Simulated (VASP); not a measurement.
All values below come from PBE GGA, VASP's PBE PAW potentials (set 64) (plane waves; VASP).

A VASP calculation is set up with these files.

File KPOINTS:
```
K-points
0
Gamma
 4 4 4
0 0 0
```

INCAR:
```
! general
SYSTEM   =  Ga8As6P2
PREC     =  Accurate
ENCUT    =  400   ! plane-wave cut-off (eV)
LREAL    =  Auto   ! projection in real space or not
LASPH    =  .TRUE.

! electronic loop
EDIFF    =  1E-6
NELM     =  100   ! most electronic steps
ALGO     =  Normal   ! blocked Davidson
LMAXMIX  =  4   ! l cut-off of mixed one-centre charges

! smearing
ISMEAR   =  0
SIGMA    =  0.05

! functional
GGA      =  PE

! output
LWAVE    =  .TRUE.
LCHARG   =  .FALSE.
```

**POSCAR**
```
Ga8As6P2
5.6816530
  0.0000000000   0.9999999161   0.9999999161
  0.9999999161   0.0000000000   0.9999999161
  0.9999999161   0.9999999161   0.0000000000
Ga As P
8 6 2
Direct
  0.9930648334   0.0023117222   0.0023117222
  0.0023117222   0.9930648334   0.5023117222
  0.0023117222   0.5023117222   0.9930648334
  0.0023117222   0.5023117222   0.5023117222
  0.5023117222   0.0023117222   0.0023117222
  0.5023117222   0.0023117222   0.4930648334
  0.5023117222   0.4930648334   0.0023117222
  0.4930648334   0.5023117222   0.5023117222
  0.1250000000   0.1250000000   0.1250000000
  0.1250000000   0.1250000000   0.6250000000
  0.1250000000   0.6250000000   0.1250000000
  0.6250000000   0.1250000000   0.6250000000
  0.6250000000   0.6250000000   0.1250000000
  0.6250000000   0.6250000000   0.6250000000
  0.1250000000   0.6250000000   0.6250000000
  0.6250000000   0.1250000000   0.1250000000
```

POTCAR, in this order: Ga_d As P (PBE.64 set). Program: vasp_std.

The resulting files:

OSZICAR:
```
       N       E                     dE             d eps       ncg     rms          rms(c)
DAV:   1     0.138373537850E+04    0.13837E+04   -0.53332E+04  1446   0.204E+03
DAV:   2     0.215552094754E+03   -0.11682E+04   -0.11313E+04  1448   0.585E+02
DAV:   3    -0.452825722852E+02   -0.26083E+03   -0.24566E+03  1680   0.190E+02
DAV:   4    -0.677168012694E+02   -0.22434E+02   -0.21965E+02  1648   0.543E+01
DAV:   5    -0.691724974172E+02   -0.14557E+01   -0.14491E+01  1850   0.144E+01    0.900E+00
DAV:   6    -0.678826627286E+02    0.12898E+01   -0.28953E+00  1890   0.122E+01    0.515E+00
DAV:   7    -0.677584791131E+02    0.12418E+00   -0.12577E+00  1660   0.318E+00    0.196E+00
DAV:   8    -0.677676472759E+02   -0.91682E-02   -0.23044E-01  1610   0.358E+00    0.320E-01
DAV:   9    -0.677676326145E+02    0.14661E-04   -0.39578E-02  1616   0.175E+00    0.149E-01
DAV:  10    -0.677685138669E+02   -0.88125E-03   -0.59553E-03  1604   0.376E-01    0.980E-02
DAV:  11    -0.677691562685E+02   -0.64240E-03   -0.14396E-03  1946   0.139E-01    0.280E-02
DAV:  12    -0.677692017285E+02   -0.45460E-04   -0.17333E-04  1566   0.503E-02    0.236E-02
DAV:  13    -0.677692262047E+02   -0.24476E-04   -0.62673E-05  1676   0.401E-02    0.113E-02
DAV:  14    -0.677692325814E+02   -0.63767E-05   -0.15378E-05  1524   0.229E-02    0.380E-03
DAV:  15    -0.677692328032E+02   -0.22179E-06   -0.34244E-06  1232   0.983E-03
   1 F= -.67769233E+02 E0= -.67769233E+02  d E =-.122759E-11
```

### OUTCAR
```
------------------------ aborting loop because EDIFF is reached ----------------------------------------
  FORCE on cell =-STRESS in cart. coord.  units (eV):
  Direction    XX          YY          ZZ          XY          YZ          ZX
  --------------------------------------------------------------------------------------
  Total        0.0130417      0.0130417      0.0130417     -0.0000000     -0.0000000     -0.0000000
  in kB        0.0569629      0.0569629      0.0569629     -0.0000000     -0.0000000     -0.0000000
  external PRESSURE =       0.0569629 kB  Pullay stress =       0.0000000 kB
  volume of cell :      366.82
      direct lattice vectors                 reciprocal lattice vectors
     0.000000000  5.681652523  5.681652523    -0.088002566  0.088002566  0.088002566
     5.681652523  0.000000000  5.681652523     0.088002566 -0.088002566  0.088002566
     5.681652523  5.681652523  0.000000000     0.088002566  0.088002566 -0.088002566
 POSITION                                       TOTAL-FORCE (eV/Angst)
 -----------------------------------------------------------------------------------
      0.02627      5.65538      5.65538         0.007623     -0.007623     -0.007623
      8.49621      2.86710      5.65538        -0.007623      0.007623     -0.007623
      8.49621      5.65538      2.86710        -0.007623     -0.007623      0.007623
      5.70792      2.86710      2.86710         0.007623      0.007623      0.007623
      0.02627      2.86710      2.86710         0.007623      0.007623      0.007623
      2.81456      5.65538      2.86710        -0.007623     -0.007623      0.007623
      2.81456      2.86710      5.65538        -0.007623      0.007623     -0.007623
      5.70792      5.65538      5.65538         0.007623     -0.007623     -0.007623
      1.42041      1.42041      1.42041        -0.000000     -0.000000     -0.000000
      4.26124      4.26124      1.42041        -0.000000     -0.000000     -0.000000
      4.26124      1.42041      4.26124        -0.000000     -0.000000     -0.000000
      4.26124      7.10207      4.26124        -0.000000     -0.000000     -0.000000
      4.26124      4.26124      7.10207        -0.000000     -0.000000     -0.000000
      7.10207      7.10207      7.10207        -0.000000     -0.000000     -0.000000
      7.10207      4.26124      4.26124        -0.000000     -0.000000     -0.000000
      1.42041      4.26124      4.26124        -0.000000     -0.000000     -0.000000
 -----------------------------------------------------------------------------------
    total drift:                                0.000067      0.000067      0.000064
  FREE ENERGIE OF THE ION-ELECTRON SYSTEM (eV)
  ---------------------------------------------------
  free  energy   TOTEN  =       -67.7692328032 eV

  energy  without entropy=      -67.7692328032  energy(sigma->0) =      -67.76923280
```
(Selected blocks of OUTCAR.)
